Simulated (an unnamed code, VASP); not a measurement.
**AlN in two plane-wave programs**

Aim: how closely do two programs agree when they are given the same cell, functional and k mesh? The cell is taken from a series of runs on this material, whose earlier steps may have relaxed, scaled, displaced or heated it; both programs get it as it stands.

Main program and level: unnamed code; plane waves, with VASP 6.6.1 beside it; r2SCAN.

## Step 1: The starting structure

It takes space group P6_3mc (No. 186, hexagonal). The conventional cell has a = 3.110 Å, b = 3.110 Å, c = 20.000 Å, α = 90.00°, β = 90.00°, γ = 120.00°. Nearest to Al lie 4 N at 1.88 to 1.90 Å. N has 4 Al at 1.88 to 1.90 Å nearest. N has 4 Al at 1.88 to 1.90 Å nearest. Farther neighbours and most contacts between anions are not listed.

Coordinates:

```xyz
16
Lattice="3.1100 0.0000 0.0000 -1.5550 2.6933 0.0000 0.0000 0.0000 20.0000" Properties=species:S:1:pos:R:3 pbc="T T T"
Al    0.0000    1.7956    0.0000
Al    1.5550    0.8978    2.5000
Al    0.0000    0.0000    5.0000
Al    0.0000    1.7956    7.5000
Al    1.5550    0.8978   10.0000
Al    0.0000    1.7956   12.5000
Al    0.0000    0.0000   15.0000
Al    1.5550    0.8978   17.5000
N     0.0000    1.7956    1.8750
N     1.5550    0.8978    4.3750
N     0.0000    0.0000    6.8750
N     0.0000    1.7956    9.3750
N     1.5550    0.8978   11.8750
N     0.0000    1.7956   14.3750
N     0.0000    0.0000   16.8750
N     1.5550    0.8978   19.3750
```

## Step 2: VASP: relaxation of cell and atoms, r2SCAN

The relaxed volume is the usual yardstick between codes: in a stiff, nearly cubic crystal its relative difference is about their pressure difference at one cell divided by the bulk modulus.

Lines of VASP's logs that name or quote its potential files are left out.

INCAR reads:

```
SYSTEM = AlN
PREC = Accurate
ENCUT = 660
EDIFF = 1E-07
NELM = 120
ISMEAR = -1
SIGMA = 0.02
LREAL = .FALSE.
ALGO = Normal
METAGGA = R2SCAN
LASPH = .TRUE.
NBANDS = 48
LORBIT = 11
LWAVE = .FALSE.
LCHARG = .FALSE.
ISIF = 3
IBRION = 2
NSW = 80
EDIFFG = -0.005
GGA_COMPAT = .FALSE.
NELMIN = 4
EFERMI = MIDGAP
LMIXTAU = .TRUE.
KPAR = 4
```

POSCAR reads:

```
AlN
1.0
    3.1100000000      0.0000000000      0.0000000000
   -1.5550000000      2.6933390100      0.0000000000
    0.0000000000      0.0000000000     20.0000000000
Al N
8 8
Direct
    0.3333333433      0.6666666767      0.0000000000
    0.6666666767      0.3333333433      0.1250000000
    0.0000000100      0.0000000100      0.2500000000
    0.3333333433      0.6666666767      0.3750000000
    0.6666666767      0.3333333433      0.5000000000
    0.3333333433      0.6666666767      0.6250000000
    0.0000000100      0.0000000100      0.7500000000
    0.6666666767      0.3333333433      0.8750000000
    0.3333333433      0.6666666767      0.0937500000
    0.6666666767      0.3333333433      0.2187500000
    0.0000000100      0.0000000100      0.3437500000
    0.3333333433      0.6666666767      0.4687500000
    0.6666666767      0.3333333433      0.5937500000
    0.3333333433      0.6666666767      0.7187500000
    0.0000000100      0.0000000100      0.8437500000
    0.6666666767      0.3333333433      0.9687500000
```

KPOINTS reads:

```
Automatic mesh
0
Gamma
11 11 2
0 0 0
```

PAW data sets: Al and N (PBE family, release 64).

Run with:

```console
> mpirun -np 4 vasp_std
```

Numbers of over 12 decimals in the logs are rounded to 6 here.

The program printed:

```text
[banner, memory and clock lines left out]
running    4 mpi-ranks, on    1 nodes
 distrk:  each k-point on    1 cores,    4 groups
 distr:  one band on    1 cores,    1 groups

 POSCAR found type information on POSCAR AlN
 POSCAR found :  2 types and      16 ions
|                                                                             |
|               ----> ADVICE to this user running VASP <----                  |
|                                                                             |
|     You enforced a specific xc type in the INCAR file but a different       |
|     [... a line on the potential file left out ...]
|     I HOPE YOU KNOW WHAT YOU ARE DOING!                                     |
|                                                                             |

 LDA part: xc-table for (None), standard interpolation
 POSCAR, INCAR and KPOINTS ok, starting setup
 FFT: planning ... GRIDC
 FFT: planning ... GRID_SOFT
 FFT: planning ... GRID
 WAVECAR not read
 entering main loop
       N       E                     dE             d eps       ncg     rms          rms(c)
DAV:   1     0.260372408844E+03    0.26037E+03   -0.35227E+04  3072   0.151E+03
DAV:   2    -0.158001158156E+03   -0.41837E+03   -0.39299E+03  3976   0.304E+02
DAV:   3    -0.187735570860E+03   -0.29734E+02   -0.29503E+02  4016   0.900E+01
DAV:   4    -0.188128534038E+03   -0.39296E+00   -0.39229E+00  3720   0.115E+01
DAV:   5    -0.188134565422E+03   -0.60314E-02   -0.60296E-02  3880   0.140E+00    0.251E+01
DAV:   6    -0.160566486636E+03    0.27568E+02   -0.59978E+01  3776   0.314E+01    0.107E+01
DAV:   7    -0.160305939536E+03    0.26055E+00   -0.39719E+00  3704   0.103E+01    0.680E+00
DAV:   8    -0.161372139134E+03   -0.10662E+01   -0.87307E-01  3336   0.736E+00    0.352E+00
DAV:   9    -0.160133680146E+03    0.12385E+01   -0.78677E-01  3344   0.674E+00    0.170E+00
DAV:  10    -0.157441437226E+03    0.26922E+01   -0.23157E-01  3248   0.328E+00    0.104E+00
DAV:  11    -0.157999573871E+03   -0.55814E+00   -0.26576E-02  3512   0.118E+00    0.598E-01
DAV:  12    -0.155403804888E+03    0.25958E+01   -0.16673E-01  3144   0.294E+00    0.426E-01
DAV:  13    -0.153829738699E+03    0.15741E+01   -0.71745E-02  3200   0.184E+00    0.399E-01
DAV:  14    -0.154294203648E+03   -0.46446E+00   -0.92144E-03  3200   0.648E-01    0.421E-01
[...]
DAV:  34    -0.153446923319E+03   -0.10416E-02   -0.19530E-05  3568   0.305E-02    0.147E-01
DAV:  35    -0.153480143502E+03   -0.33220E-01   -0.86001E-03  3104   0.694E-01    0.937E-02
DAV:  36    -0.153480107569E+03    0.35934E-04   -0.95424E-05  3816   0.568E-02    0.891E-02
DAV:  37    -0.153480493556E+03   -0.38599E-03   -0.56204E-05  3424   0.449E-02    0.965E-02
DAV:  38    -0.153480985848E+03   -0.49229E-03   -0.14536E-04  3120   0.103E-01    0.107E-01
DAV:  39    -0.153481130842E+03   -0.14499E-03   -0.28767E-05  3504   0.376E-02    0.109E-01
DAV:  40    -0.153480944090E+03    0.18675E-03   -0.23443E-04  3104   0.949E-02    0.858E-02
DAV:  41    -0.153481079852E+03   -0.13576E-03   -0.21708E-05  3136   0.359E-02    0.875E-02
[...]
DAV:  10    -0.153519517985E+03   -0.21010E-05   -0.27229E-08  1824   0.117E-03    0.209E-04
DAV:  11    -0.153519517374E+03    0.61052E-06   -0.65651E-09  1784   0.597E-04    0.170E-04
DAV:  12    -0.153519517807E+03   -0.43251E-06   -0.68622E-09  1744   0.641E-04    0.115E-04
DAV:  13    -0.153519517944E+03   -0.13688E-06   -0.47385E-09  1696   0.525E-04    0.544E-05
DAV:  14    -0.153519518157E+03   -0.21376E-06   -0.84906E-09  1656   0.711E-04    0.354E-05
DAV:  15    -0.153519518025E+03    0.13252E-06   -0.88054E-10  1632   0.207E-04    0.405E-05
DAV:  16    -0.153519518100E+03   -0.74547E-07   -0.10254E-10  1632   0.775E-05
   5 F= -.15351952E+03 E0= -.15351952E+03  d E =-.162427E-02
[...]
6 F= -.15351975E+03 E0= -.15351975E+03  d E =-.236077E-03
[...]
7 F= -.15351978E+03 E0= -.15351978E+03  d E =-.265908E-03
[...]
8 F= -.15351978E+03 E0= -.15351978E+03  d E =-.264196E-03
[...]
9 F= -.15351982E+03 E0= -.15351982E+03  d E =-.395735E-04
[...]
10 F= -.15351982E+03 E0= -.15351982E+03  d E =-.401548E-04
 curvature:  -0.53 expect dE=-0.132E-04 dE for cont linesearch -0.342E-07
 trial: gam= 0.28691 g(F)=  0.196E-04 g(S)=  0.530E-05 ort = 0.230E-05 (trialstep = 0.919E+00)
 search vector abs. value=  0.329E-04
 bond charge predicted
       N       E                     dE             d eps       ncg     rms          rms(c)
DAV:   1    -0.153519834841E+03   -0.12343E-04   -0.70484E-04  3096   0.132E-01    0.141E-02
DAV:   2    -0.153519828844E+03    0.59969E-05   -0.21603E-05  3840   0.239E-02    0.886E-03
DAV:   3    -0.153519833011E+03   -0.41674E-05   -0.24338E-06  3816   0.991E-03    0.373E-03
DAV:   4    -0.153519825326E+03    0.76851E-05   -0.10530E-06  3656   0.687E-03    0.111E-03
DAV:   5    -0.153519833006E+03   -0.76801E-05   -0.35793E-07  3560   0.427E-03    0.803E-04
DAV:   6    -0.153519827796E+03    0.52098E-05   -0.18721E-07  2424   0.285E-03    0.475E-04
DAV:   7    -0.153519829906E+03   -0.21096E-05   -0.46490E-08  1960   0.135E-03    0.339E-04
DAV:   8    -0.153519828035E+03    0.18713E-05   -0.18571E-08  1840   0.985E-04    0.143E-04
DAV:   9    -0.153519829787E+03   -0.17521E-05   -0.12006E-08  1736   0.753E-04    0.889E-05
DAV:  10    -0.153519828875E+03    0.91205E-06   -0.24800E-09  1672   0.330E-04    0.426E-05
DAV:  11    -0.153519829245E+03   -0.37011E-06   -0.40065E-10  1656   0.136E-04    0.347E-05
DAV:  12    -0.153519829100E+03    0.14523E-06   -0.12100E-10  1632   0.873E-05    0.273E-05
DAV:  13    -0.153519829361E+03   -0.26131E-06   -0.18965E-10  1616   0.125E-04    0.811E-06
DAV:  14    -0.153519829388E+03   -0.27143E-07   -0.91948E-11  1568   0.674E-05
  11 F= -.15351983E+03 E0= -.15351983E+03  d E =-.693752E-05
 trial-energy change:   -0.000007  1 .order   -0.000009   -0.000023    0.000006
 step:   0.6655(harm=  0.7370)  dis= 0.00023  next Energy=  -153.519830 (dE=-0.778E-05)
 reached required accuracy - stopping structural energy minimisation
```

OUTCAR, selected parts (step 2):

```text
ion  position               nearest neighbor table
   1  0.333  0.667  0.000-   9 1.88  16 1.90  16 1.90  16 1.90   8 3.08   2 3.08   8 3.08   2 3.08
                             2 3.08   8 3.08
   2  0.667  0.333  0.125-  10 1.88   9 1.90   9 1.90   9 1.90   3 3.08   1 3.08   3 3.08   1 3.08
                             1 3.08   3 3.08
   3  0.000  0.000  0.250-  11 1.88  10 1.90  10 1.90  10 1.90   4 3.08   2 3.08   2 3.08   4 3.08
                             4 3.08   2 3.08
   4  0.333  0.667  0.375-  12 1.88  11 1.90  11 1.90  11 1.90   3 3.08   5 3.08   3 3.08   5 3.08
                             5 3.08   3 3.08
   5  0.667  0.333  0.500-  13 1.88  12 1.90  12 1.90  12 1.90   4 3.08   6 3.08   6 3.08   4 3.08
                             6 3.08   4 3.08
   6  0.333  0.667  0.625-  14 1.88  13 1.90  13 1.90  13 1.90   5 3.08   7 3.08   7 3.08   5 3.08
                             5 3.08   7 3.08
   7  0.000  0.000  0.750-  15 1.88  14 1.90  14 1.90  14 1.90   8 3.08   6 3.08   8 3.08   6 3.08
                             6 3.08   8 3.08
   8  0.667  0.333  0.875-  16 1.88  15 1.90  15 1.90  15 1.90   7 3.08   1 3.08   7 3.08   1 3.08
                             1 3.08   7 3.08
   9  0.333  0.667  0.094-   1 1.88   2 1.90   2 1.90   2 1.90
  10  0.667  0.333  0.219-   2 1.88   3 1.90   3 1.90   3 1.90
  11  0.000  0.000  0.344-   3 1.88   4 1.90   4 1.90   4 1.90
  12  0.333  0.667  0.469-   4 1.88   5 1.90   5 1.90   5 1.90
  13  0.667  0.333  0.594-   5 1.88   6 1.90   6 1.90   6 1.90
  14  0.333  0.667  0.719-   6 1.88   7 1.90   7 1.90   7 1.90
  15  0.000  0.000  0.844-   7 1.88   8 1.90   8 1.90   8 1.90
  16  0.667  0.333  0.969-   8 1.88   1 1.90   1 1.90   1 1.90

  LATTYP: Found a hexagonal cell.
 ALAT       =     3.1100000000
 C/A-ratio  =     6.4308681672

 Subroutine GETGRP returns: Found 12 space group operations
 (whereof  6 operations were pure point group operations)

The static configuration has the point symmetry C_3v.
 The point group associated with its full space group is C_6v.

 Found     32 irreducible k-points:

   k-points           NKPTS =     32   k-points in BZ     NKDIM =     32   number of bands    NBANDS=     48

   dimension x,y,z NGX =    28 NGY =   28 NGZ =  168
   dimension x,y,z NGXF=    56 NGYF=   56 NGZF=  336

   ENCUT  =  660.0 eV  48.51 Ry    6.96 a.u.   6.51  6.51 41.89*2*pi/ulx,y,z

   NELECT =      64.0000    total number of electrons

 k-points in reciprocal lattice and weights: Automatic mesh
   0.00000000  0.00000000  0.00000000       0.004
   0.09090909  0.00000000  0.00000000       0.025
   0.18181818  0.00000000  0.00000000       0.025
   0.27272727  0.00000000  0.00000000       0.025
   0.36363636 -0.00000000  0.00000000       0.025
   0.45454545  0.00000000  0.00000000       0.025
   0.09090909  0.09090909  0.00000000       0.025
   0.18181818  0.09090909  0.00000000       0.050
   0.27272727  0.09090909  0.00000000       0.050
[...]
0.27272727  0.27272727  0.50000000       0.025
   0.36363636  0.27272727  0.50000000       0.025

 average (electrostatic) potential at core
       1 -74.5519       2 -74.4729       3 -74.4794       4 -74.5488       5 -74.5519
       6 -74.4729       7 -74.4794       8 -74.5488       9 -62.7005      10 -62.7050
      11 -62.7707      12 -62.8342      13 -62.7005      14 -62.7050      15 -62.7707
      16 -62.8342

 E-fermi :   7.9220

 k-point     1 :       0.0000    0.0000    0.0000
  band No.  band energies     occupation
    ...
     28       5.6430      2.00000
     29       5.6430      2.00000
     30       5.7050      2.00000
     31       5.7050      2.00000
     32       5.7472      2.00000
     33      10.6501      0.00000
     34      11.5444      0.00000
     35      11.6587      0.00000
     36      12.9195      0.00000
     37      13.0499      0.00000
    ...

 k-point     2 :       0.0909    0.0000    0.0000
  band No.  band energies     occupation
    ...
     28       5.4602      2.00000
     29       5.5606      2.00000
     30       5.6112      2.00000
     31       5.6940      2.00000
     32       5.7114      2.00000
     33      11.1530      0.00000
     34      11.8894      0.00000
     35      11.9950      0.00000
     36      13.1537      0.00000
     37      13.2798      0.00000
    ...

 k-point     3 :       0.1818    0.0000    0.0000
  band No.  band energies     occupation
    ...
     28       5.2040      2.00000
     29       5.4329      2.00000
     30       5.4872      2.00000
     31       5.6041      2.00000
     32       5.6128      2.00000
     33      12.1542      0.00000
     34      12.4861      0.00000
     35      12.5726      0.00000
     36      13.0693      0.00000
     37      13.2159      0.00000
    ...

  Total       -0.0035932     -0.0035932      0.0201912      0.0000000     -0.0000000      0.0000000
  in kB       -0.0345719     -0.0345719      0.1942680      0.0000000     -0.0000000      0.0000000
  external PRESSURE =       0.0417081 kB  Pullay stress =       0.0000000 kB

  energy-cutoff  :      660.00
  volume of cell :      166.52
      direct lattice vectors                 reciprocal lattice vectors
     3.091630932  0.000000000  0.000000000     0.323453873  0.186746181 -0.000000000
    -1.545815466  2.677430931  0.000000000     0.000000000  0.373492361  0.000000000
     0.000000000 -0.000000000 20.117069323     0.000000000 -0.000000000  0.049709030

 POSITION                                       TOTAL-FORCE (eV/Angst)
 -----------------------------------------------------------------------------------
      0.00000      1.78495      0.00409        -0.000000      0.000000     -0.001802
      1.54582      0.89248      2.50331        -0.000000      0.000000      0.001669
      0.00000      0.00000      5.02377        -0.000000      0.000000      0.001605
      0.00000      1.78495      7.54333        -0.000000      0.000000     -0.002053
      1.54582      0.89248     10.06263         0.000000     -0.000000     -0.001802
      0.00000      1.78495     12.56184         0.000000     -0.000000      0.001669
      0.00000      0.00000     15.08231        -0.000000      0.000000      0.001605
      1.54582      0.89248     17.60187        -0.000000      0.000000     -0.002053
      0.00000      1.78495      1.88907         0.000000     -0.000000     -0.000280
      1.54582      0.89248      4.39897        -0.000000     -0.000000     -0.003344
      0.00000      0.00000      6.91896         0.000000     -0.000000      0.000555
      0.00000      1.78495      9.43799         0.000000     -0.000000      0.003650
      1.54582      0.89248     11.94761         0.000000      0.000000     -0.000280
      0.00000      1.78495     14.45751         0.000000      0.000000     -0.003344
      0.00000      0.00000     16.97750         0.000000      0.000000      0.000555
      1.54582      0.89248     19.49653        -0.000000     -0.000000      0.003650
 -----------------------------------------------------------------------------------
    total drift:                               -0.000041     -0.000071      0.088444

  FREE ENERGIE OF THE ION-ELECTRON SYSTEM (eV)
  ---------------------------------------------------
  free  energy   TOTEN  =      -153.5198293880 eV

  energy  without entropy=     -153.5198293880  energy(sigma->0) =     -153.51982939

 reached required accuracy - stopping structural energy minimisation

 total charge
# of ion       s       p       d       tot
------------------------------------------
    1        0.370   0.456   0.000   0.825
    2        0.368   0.452   0.000   0.820
    3        0.369   0.454   0.000   0.822
    4        0.369   0.453   0.000   0.822
    5        0.370   0.456   0.000   0.825
    6        0.368   0.452   0.000   0.820
    7        0.369   0.454   0.000   0.822
    8        0.369   0.453   0.000   0.822
    9        1.228   2.671   0.000   3.898
   10        1.227   2.661   0.000   3.889
   11        1.228   2.661   0.000   3.889
   12        1.228   2.662   0.000   3.890
   13        1.228   2.671   0.000   3.898
   14        1.227   2.661   0.000   3.889
   15        1.228   2.661   0.000   3.889
   16        1.228   2.662   0.000   3.890
--------------------------------------------------
tot         12.772  24.940   0.000  37.712

[... 3 further parts left out ...]
```

The run keeps the 12 symmetry operations of its start, so it cannot find a distortion of lower symmetry.

(Part 1 of 2 ends here.)

[Lines on the potential files, build, host, timing and source positions are cut from VASP's logs without a mark.]

[Logs are printed without paths, hosts, clocks, repeated set-up lines and the standing remarks that a program may print on its own settings, such as how far it seeks lower states.]

[Hosts, paths, dates, database ids (printed as entryN), source tags and the programs' standing remarks are cut or masked in the printed files.]

[VASP runs that did not converge can be left out without a line of their own.]
